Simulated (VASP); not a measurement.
# RhN (F-43m) in VASP: a series of runs

Runs on RhN. Level: r2SCAN+U. Tasks: single point.

Program: VASP 6.6.1. These are calculated values, not measurements. Logs are shortened: lines on timing, memory, paths and dates and some standing lists are left out, and cuts for length are marked.

## 1. Starting point

The structure is cubic, space group F-43m (No. 216). Conventional cell: a = 4.862 Å, b = 4.862 Å, c = 4.862 Å, α = 90.00°, β = 90.00°, γ = 90.00°. Around Rh (site symmetry -43m) lie 4 N at 2.11 Å. N (site symmetry -43m) is surrounded by 4 Rh at 2.11 Å.

The cell comes from a database or a generator and needn't be the stable form of this composition.

## 2. Single point, r2SCAN+U, collinear spin, random start

Input file INCAR:

```
SYSTEM = RhN
PREC     = Accurate       ! precision mode
ENCUT    = 520            ! plane-wave cutoff, eV
EDIFF    = 1E-6           ! SCF threshold, eV
ISMEAR   = 0              ! smearing method
SIGMA    = 0.05           ! smearing width, eV
LREAL    = .False.        ! projectors in reciprocal space
LASPH    = .True.         ! aspherical terms in the spheres
NELM     = 100            ! most SCF steps
ALGO     = Normal         ! electronic algorithm
ISIF     = 2              ! what is computed and relaxed
LWAVE    = .False.        ! write WAVECAR
LCHARG   = .False.        ! write CHGCAR
ISPIN    = 2              ! spin polarisation
MAGMOM   = 0.05 0         ! initial moments
LORBIT   = 11             ! projections on sites
LMAXMIX  = 4              ! l up to which the mixer works
LDAU     = .True.         ! DFT+U
LDAUTYPE = 2            
LDAUL    = 2 -1           ! shell
LDAUU    = 5 0            ! U, eV
LDAUJ    = 0 0          
LDAUPRINT= 1            
METAGGA  = R2SCAN         ! meta-GGA
LMIXTAU  = .True.       
NBANDS   = 21             ! bands
```

Input file KPOINTS:

```
regular mesh
0
Gamma
  7 7 7
  0 0 0
```

Input file POSCAR:

```
RhN
1.0
    0.0000000000      2.4310503900      2.4310503900
    2.4310503900      0.0000000000      2.4310503900
    2.4310503900      2.4310503900      0.0000000000
Rh N
1 1
Direct
    0.0000000000      0.0000000000      0.0000000000
    0.2500000000      0.2500000000      0.2500000000
```

Potentials or basis: VASP PAW PBE potentials, release 64 (Rh_pv, N).

Started as:

```console
> cat potpaw_PBE.64/Rh_pv/POTCAR potpaw_PBE.64/N/POTCAR > POTCAR
> mpirun -np 1 vasp_std > vasp.out
```

OUTCAR:

```text
SYSTEM = RhN
   PREC = Accurate
   ENCUT = 520
   EDIFF = 1E-6
   ISMEAR = 0
   LREAL = .False.
   LASPH = .True.
   NELM = 100
   ISIF = 2
   ISPIN = 2
   LORBIT = 11
   METAGGA = R2SCAN

 ion  position               nearest neighbor table
   1  0.000  0.000  0.000-   2 2.11   2 2.11   2 2.11   2 2.11
   2  0.250  0.250  0.250-   1 2.11   1 2.11   1 2.11   1 2.11

  LATTYP: Found a face centered cubic cell.
 ALAT       =     4.8621007800

  Lattice vectors:

 A1 = (   0.0000000000,   2.4310503900,   2.4310503900)
 A2 = (   2.4310503900,   0.0000000000,   2.4310503900)
 A3 = (   2.4310503900,   2.4310503900,   0.0000000000)

Analysis of symmetry for initial positions (statically):
=====================================================================
 Subroutine PRICEL returns:
 Original cell was already a primitive cell.

 Routine SETGRP: Setting up the symmetry group for a
 face centered cubic supercell.

 Subroutine GETGRP returns: Found 24 space group operations
 (whereof 24 operations were pure point group operations)
 out of a pool of 48 trial point group operations.

The static configuration has the point symmetry T_d .

Analysis of symmetry for dynamics (positions and initial velocities):
=====================================================================
 Subroutine PRICEL returns:
 Original cell was already a primitive cell.

 Routine SETGRP: Setting up the symmetry group for a
 face centered cubic supercell.

 Subroutine GETGRP returns: Found 24 space group operations
 (whereof 24 operations were pure point group operations)
 out of a pool of 48 trial point group operations.

The dynamic configuration has the point symmetry T_d .

Analysis of structural, dynamic, and magnetic symmetry:
=====================================================================
 Subroutine PRICEL returns:
 Original cell was already a primitive cell.

 Routine SETGRP: Setting up the symmetry group for a
 face centered cubic supercell.

 Subroutine GETGRP returns: Found 24 space group operations
 (whereof 24 operations were pure point group operations)
 out of a pool of 48 trial point group operations.

The overall configuration has the point symmetry T_d .

 Subroutine INISYM returns: Found 24 space group operations
 (whereof 24 operations are pure point group operations),
 and found     1 'primitive' translations

----------------------------------------------------------------------------------------

                                     Primitive cell

  volume of cell :      28.7350

  direct lattice vectors                    reciprocal lattice vectors
     0.000000000  2.431050390  2.431050390    -0.205672413  0.205672413  0.205672413
     2.431050390  0.000000000  2.431050390     0.205672413 -0.205672413  0.205672413
     2.431050390  2.431050390  0.000000000     0.205672413  0.205672413 -0.205672413

  length of vectors
     3.438024432  3.438024432  3.438024432     0.356235069  0.356235069  0.356235069

  position of ions in fractional coordinates (direct lattice)
     0.000000000  0.000000000  0.000000000
     0.250000000  0.250000000  0.250000000

  ion indices of the primitive-cell ions
   primitive index   ion index
                 1           1
                 2           2

----------------------------------------------------------------------------------------

 KPOINTS: regular mesh

Automatic generation of k-mesh.
 Grid dimensions read from file:
 generate k-points for:    7    7    7

 Generating k-lattice:

  Cartesian coordinates                     Fractional coordinates (reciprocal lattice)
    -0.029381773  0.029381773  0.029381773     0.142857143  0.000000000  0.000000000
     0.029381773 -0.029381773  0.029381773     0.000000000  0.142857143  0.000000000
     0.029381773  0.029381773 -0.029381773     0.000000000  0.000000000  0.142857143

  Length of vectors
     0.050890724  0.050890724  0.050890724

  Shift w.r.t. Gamma in fractional coordinates (k-lattice)
     0.000000000  0.000000000  0.000000000

 Subroutine IBZKPT returns following result:
 ===========================================

 Found     20 irreducible k-points:

 Following reciprocal coordinates:
            Coordinates               Weight
[... 30 lines left out ...]
   ISTART =      0    job   : 0-new  1-cont  2-samecut
   ICHARG =      2    charge: 1-file 2-atom 10-const
   ISPIN  =      2    spin polarized calculation?
   LNONCOLLINEAR =      F non collinear calculations
   LSORBIT =      F    spin-orbit coupling
   LASPH  =      T    aspherical Exc in radial PAW
   ENCUT  =  520.0 eV  38.22 Ry    6.18 a.u.   6.39  6.39  6.39*2*pi/ulx,y,z
   NELM   =    100;   NELMIN=  2; NELMDL= -5     # of ELM steps
   EDIFF  = 0.1E-05   stopping-criterion for ELM
   LREAL  =      F    real-space projection
   EDIFFG = 0.1E-04   stopping-criterion for IOM
   NSW    =      0    number of steps for IOM
   IBRION =     -1    ionic relax: 0-MD 1-quasi-New 2-CG
   NFREE  =      0    steps in history (QN), initial steepest desc. (CG)
   ISIF   =      2    stress and relaxation
   ISYM   =      2    0-nonsym 1-usesym 2-fastsym
   POTIM  = 0.5000    time-step for ionic-motion
   TEBEG  =    0.0;   TEEND  =   0.0 temperature during run
   PSTRESS=    0.0 pullay stress
   NELECT =      20.0000    total number of electrons
   NUPDOWN=      -1.0000    fix difference up-down
   EMIN   =  10.00;   EMAX   =-10.00  energy-range for DOS
   EFERMI =   0.00;   METHOD = LEGACY
   ISMEAR =     0;   SIGMA  =   0.05  broadening in eV -4-tet -1-fermi 0-gaus
   EFERMI_NEDOS =   21; number of points for ismear=-14 and -15
   IALGO  =     38    algorithm
   IMIX   =      4    mixing-type and parameters
     AMIX     =   0.40;   BMIX     =  1.00
     AMIX_MAG =   1.60;   BMIX_MAG =  1.00
  volume/ion in A,a.u.               =      14.37        96.96
  Fermi-wavevector in a.u.,A,eV,Ry     =   1.450822  2.741656 28.638701  2.104885
  Thomas-Fermi vector in A             =   2.568390
   LORBIT       =     11    0 simple, 1 ext, 2 COOP (PROOUT), +10 PAW based schemes
 LDA+U is selected, type is set to LDAUTYPE =  2
   angular momentum for each species LDAUL =     2   -1
   U (eV)           for each species LDAUU =   5.0  0.0
   J (eV)           for each species LDAUJ =   0.0  0.0
   METAGGA = R2SCAN    functional components
   LHFCALC =     F    Hartree Fock is set to
   AEXX    =    0.0000 exact exchange contribution
   IVDW    =     0    specifies the selected vdW correction
   LEPSILON=     F    determine dielectric tensor
   LRPA    =     F    only Hartree local field effects (RPA)
 spin polarized calculation
 Gauss-broadening in eV      SIGMA  =   0.05
  energy-cutoff  :      520.00
  volume of cell :       28.74
 maximum number of plane-waves:       785
 NGX is ok and might be reduce to    28
   NGX = 13   NGY = 13   NGZ = 13

 number of electron      20.0000004 magnetization      -0.0009109

atom =   1  type =  1  l = 2

 onsite density matrix

spin component  1

  0.6226  0.0000 -0.0000 -0.0000 -0.0000
  0.0000  0.6226  0.0000 -0.0000 -0.0000
 -0.0000  0.0000  0.8761  0.0000 -0.0000
 -0.0000 -0.0000  0.0000  0.6226  0.0000
 -0.0000 -0.0000 -0.0000  0.0000  0.8761

spin component  2

  0.6226  0.0000 -0.0000 -0.0000 -0.0000
  0.0000  0.6226  0.0000 -0.0000 -0.0000
 -0.0000  0.0000  0.8761  0.0000 -0.0000
 -0.0000 -0.0000  0.0000  0.6226  0.0000
 -0.0000 -0.0000 -0.0000  0.0000  0.8761

 occupancies and eigenvectors

  o =  0.6226  v =  0.0000  0.0000  0.0000  0.0000  0.0000  0.0000 -0.8677 -0.0000  0.4971 -0.0000      0.0000  0.0000  0.0000  0.0000  0.0000  0.0000  0.0000  0.0000  0.0000  0.0000
  o =  0.6226  v =  0.0000  0.0000  0.0000  0.0000  0.0000  1.0000  0.0000  0.0000  0.0000  0.0000      0.0000  0.0000  0.0000  0.0000  0.0000  0.0000  0.0000  0.0000  0.0000  0.0000
  o =  0.6226  v =  0.0000  0.0000  0.0000  0.0000  0.0000  0.0000  0.4971 -0.0000  0.8677  0.0000      0.0000  0.0000  0.0000  0.0000  0.0000  0.0000  0.0000  0.0000  0.0000  0.0000
  o =  0.6226  v =  1.0000  0.0000  0.0000  0.0000  0.0000  0.0000  0.0000  0.0000  0.0000  0.0000      0.0000  0.0000  0.0000  0.0000  0.0000  0.0000  0.0000  0.0000  0.0000  0.0000
  o =  0.6226  v =  0.0000 -0.0737  0.0000 -0.9973  0.0000  0.0000  0.0000  0.0000  0.0000  0.0000      0.0000  0.0000  0.0000  0.0000  0.0000  0.0000  0.0000  0.0000  0.0000  0.0000
  o =  0.6226  v =  0.0000  0.9973  0.0000 -0.0737  0.0000  0.0000  0.0000  0.0000  0.0000  0.0000      0.0000  0.0000  0.0000  0.0000  0.0000  0.0000  0.0000  0.0000  0.0000  0.0000
  o =  0.8761  v =  0.0000  0.0000  0.0000  0.0000  0.0000  0.0000  0.0000 -0.6281 -0.0000 -0.7781      0.0000  0.0000  0.0000  0.0000  0.0000  0.0000  0.0000  0.0000  0.0000  0.0000
  o =  0.8761  v =  0.0000  0.0000  0.0000  0.0000  0.0000  0.0000  0.0000 -0.7781 -0.0000  0.6281      0.0000  0.0000  0.0000  0.0000  0.0000  0.0000  0.0000  0.0000  0.0000  0.0000
  o =  0.8761  v =  0.0000 -0.0000  0.3075  0.0000  0.9516  0.0000  0.0000  0.0000  0.0000  0.0000      0.0000  0.0000  0.0000  0.0000  0.0000  0.0000  0.0000  0.0000  0.0000  0.0000
  o =  0.8761  v =  0.0000  0.0000 -0.9516 -0.0000  0.3075  0.0000  0.0000  0.0000  0.0000  0.0000      0.0000  0.0000  0.0000  0.0000  0.0000  0.0000  0.0000  0.0000  0.0000  0.0000

 number of electron      20.0000004 magnetization       0.0003374

 Free energy of the ion-electron system (eV)
  ---------------------------------------------------
  ext. energy  EPLUGINS =         0.00000000
  ---------------------------------------------------
  free energy    TOTEN  =       -27.15479516 eV

  energy without entropy =      -27.15077311  energy(sigma->0) =      -27.15278414

 E-fermi :   6.0053     XC(G=0): -11.9952

 val. band max:        6.0034222725   @ k =   0.4286   0.4286   0.0000
 cond. band min:       6.0181345391   @ k =  -0.4286   0.4286   0.0000
 fundamental gap:      0.0147122666
 Fermi energy:         6.0052784987

 spin component 1

 k-point     1 :       0.0000    0.0000    0.0000
  band No.  band energies     occupation
      1     -41.7845      1.00000
      2     -41.7845      1.00000
      3     -41.7845      1.00000
      4     -10.2637      1.00000
      5      -0.0188      1.00000
      6      -0.0188      1.00000
[... 469 lines left out ...]
     20      28.3048      0.00000
     21      28.5671      0.00000
 Fermi energy:         6.0052784987

 spin component 2

 k-point     1 :       0.0000    0.0000    0.0000
  band No.  band energies     occupation
      1     -41.7844      1.00000
      2     -41.7844      1.00000
      3     -41.7844      1.00000
      4     -10.2633      1.00000
      5      -0.0185      1.00000
      6      -0.0185      1.00000
[... 469 lines left out ...]
     20      28.3050      0.00000
     21      28.5673      0.00000

------------------------ aborting loop because EDIFF is reached ----------------------------------------

  FORCE on cell =-STRESS in cart. coord.  units (eV):
  Direction    XX          YY          ZZ          XY          YZ          ZX
  --------------------------------------------------------------------------------------
  -------------------------------------------------------------------------------------
  Total       -5.3638217     -5.3638217     -5.3638217      0.0000000      0.0000000      0.0000000
  in kB     -299.0701282   -299.0701282   -299.0701282      0.0000000      0.0000000      0.0000000
  external PRESSURE =    -299.0701282 kB  Pullay stress =       0.0000000 kB

 VOLUME and BASIS-vectors are now :
 -----------------------------------------------------------------------------
  energy-cutoff  :      520.00
  volume of cell :       28.74
      direct lattice vectors                 reciprocal lattice vectors
     0.000000000  2.431050390  2.431050390    -0.205672413  0.205672413  0.205672413
     2.431050390  0.000000000  2.431050390     0.205672413 -0.205672413  0.205672413
     2.431050390  2.431050390  0.000000000     0.205672413  0.205672413 -0.205672413

 POSITION                                       TOTAL-FORCE (eV/Angst)
 -----------------------------------------------------------------------------------
      0.00000      0.00000      0.00000        -0.000000     -0.000000     -0.000000
      1.21553      1.21553      1.21553         0.000000      0.000000      0.000000
 -----------------------------------------------------------------------------------
    total drift:                                0.000001      0.000001      0.000001

  FREE ENERGIE OF THE ION-ELECTRON SYSTEM (eV)
  ---------------------------------------------------
  free  energy   TOTEN  =       -27.1547951626 eV

  energy  without entropy=      -27.1507731144  energy(sigma->0) =      -27.15278414

 total charge

# of ion       s       p       d       tot
------------------------------------------
    1        0.314   6.204   7.192  13.710
    2        1.288   2.232   0.000   3.520
--------------------------------------------------
tot          1.601   8.436   7.192  17.230

 magnetization (x)

# of ion       s       p       d       tot
------------------------------------------
    1       -0.000   0.000   0.000   0.000
    2        0.000   0.000   0.000   0.000
--------------------------------------------------
tot          0.000   0.000   0.000   0.000
```

Wall time 2.3 min (1 thread of Intel Xeon Platinum 8259CL at 2.50GHz (Skylake/Cascade Lake), shared host); peak memory 0.19 GiB.

Results:

```
Free energy                                           : -27.1548 eV
Pressure                                              : -29.9 GPa
Band gap on the k mesh                                : none (metal or under the smearing width)
Net moment                                            : 0.00 μB per cell
Valence electrons inside the program's atomic spheres : Rh 13.71; N 3.52
```

Eigenvalues of the final occupation matrices:
| site | spin | trace | eigenvalues |
| --- | --- | --- | --- |
| site 1 d | 1 | 3.62 | 0.62 0.62 0.62 0.88 0.88 |
| site 1 d | 2 | 3.62 | 0.62 0.62 0.62 0.88 0.88 |

Caveat: the pressure on the cell as given is tens of GPa; the PAW data sets were made with another functional, which shifts forces and pressure a little.

## 3. Single point, r2SCAN+U, collinear spin, ferromagnetic start

Input file INCAR:

```
SYSTEM = RhN
ALGO = Normal ; EDIFF = 1E-6
ENCUT = 520 ; ISIF = 2
ISMEAR = 0 ; ISPIN = 2
LASPH = .TRUE. ; LCHARG = .FALSE.
LDAU = .TRUE. ; LDAUJ = 0 0
LDAUL = 2 -1 ; LDAUPRINT = 1
LDAUTYPE = 2 ; LDAUU = 5 0
LMAXMIX = 4 ; LMIXTAU = .TRUE.
LORBIT = 11 ; LREAL = .FALSE.
LWAVE = .FALSE. ; MAGMOM = 0.6 0
METAGGA = R2SCAN ; NBANDS = 21
NELM = 100 ; NUPDOWN = 1
PREC = Accurate ; SIGMA = 0.05
```

Input file KPOINTS:

```
k-points
0
G
  7 7 7
  0 0 0
```

POSCAR is that of step 2.

Potentials or basis: VASP PAW PBE potentials, release 64 (Rh_pv, N).

Started as:

```console
> cat potpaw_PBE.64/Rh_pv/POTCAR potpaw_PBE.64/N/POTCAR > POTCAR
> mpirun -np 1 vasp_std > vasp.out
```

Wall time 2 min (1 thread of Intel Xeon Platinum 8259CL at 2.50GHz (Skylake/Cascade Lake), shared host); peak memory 0.19 GiB.

It converged, with:

```yaml
Free_energy: -27.4118 eV
Pressure: -21.7 GPa
Net_moment: 1.00 μB per cell
Site_moments: Rh +1.27; N -0.21 μB
Valence_electrons_inside_the_program's_atomic_spheres: Rh 13.64; N 3.55
```

Eigenvalues of the final occupation matrices:
```csv
site,spin,trace,eigenvalues
site 1 d,1,4.19,0.81 0.81 0.81 0.88 0.88
site 1 d,2,2.95,0.38 0.38 0.38 0.91 0.91
```

Caveat: the PAW data sets were made with another functional, which shifts forces and pressure a little; the total moment is fixed, so each spin has its own Fermi level. The state reached can hang on the start; a lower one may exist.
